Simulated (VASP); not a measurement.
```
La
1.0
    1.92270    -3.33021     0.00000
    1.92270     3.33021     0.00000
    0.00000     0.00000    12.40320
La
4
Cartesian
  0.00000   0.00000   6.20160
  0.00000   0.00000   0.00000
  1.92270   1.11007   3.10080
  1.92270  -1.11007   9.30240
```

The base run (VASP): PBE GGA, plane waves, VASP's PBE PAW potentials (set 64). Numerical set-up: 400 eV cut-off, 8×8×3 Γ-centred mesh, first-order Methfessel-Paxton smearing of 0.10 eV, potentials La.

One setting, ALGO, is varied (the base run has ALGO = Normal); ΔE counts from the base run. The base run took about 60 core-seconds. Times come from single runs on busy shared machines, so they are rough: good to a factor of about 2.

```
setting           cost over the base run  electronic steps  ΔE (meV/atom)
----------------  ----------------------  ----------------  -------------
base run                       reference                14            0.0
ALGO = All                 about 3 times                46            0.0
ALGO = Conjugate           about 3 times                46            0.0
ALGO = Fast                about 6 times                88            0.0
```

The run with ALGO = Fast converged, but its RMM-DIIS solver warned of a failed diagonalisation on the way, so its step count and cost show a run in trouble, not what this setting usually takes.

Left out are runs that failed, have no time on record or changed the cell.

The crystal is elemental La in the dhcp structure. The cell was not relaxed at this level.
